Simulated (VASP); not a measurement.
Consider the following.

```
K3Sb
1.0
    0.00000     4.20418     4.20418
    4.20418     0.00000     4.20418
    4.20418     4.20418     0.00000
K Sb
3 1
Direct
  0.50000   0.50000   0.50000
  0.75000   0.75000   0.75000
  0.25000   0.25000   0.25000
  0.00000   0.00000   0.00000
```

Method: PBEsol GGA, VASP's PBE PAW potentials (set 64) (plane waves; VASP). Run with 530 eV cut-off, 4×4×4 Γ-centred mesh, Gaussian smearing of 0.050 eV, potentials K_sv Sb.

Q: Give the elastic stiffness tensor with the ions relaxed (GPa, in the frame of the cell).

A: 
```tsv
	xx	yy	zz	yz	xz	xy
xx	17.7	12.7	12.7	0.0	0.0	0.0
yy	12.7	17.7	12.7	0.0	0.0	0.0
zz	12.7	12.7	17.7	0.0	0.0	0.0
yz	0.0	0.0	0.0	15.2	0.0	0.0
xz	0.0	0.0	0.0	0.0	15.2	0.0
xy	0.0	0.0	0.0	0.0	0.0	15.2
```

Q: Predict the Hill bulk modulus, Hill shear modulus, Young's modulus, Poisson's ratio.

A: 
| Quantity | Value |
|---|---|
| Hill bulk modulus | 144 kbar |
| Hill shear modulus | 7.5 GPa |
| Young's modulus | 19.3 GPa |
| Poisson's ratio | 0.277 |

The structure comes from a computed database's K3Sb entry (Fm-3m); how it stands against other phases isn't given here. It was relaxed first.
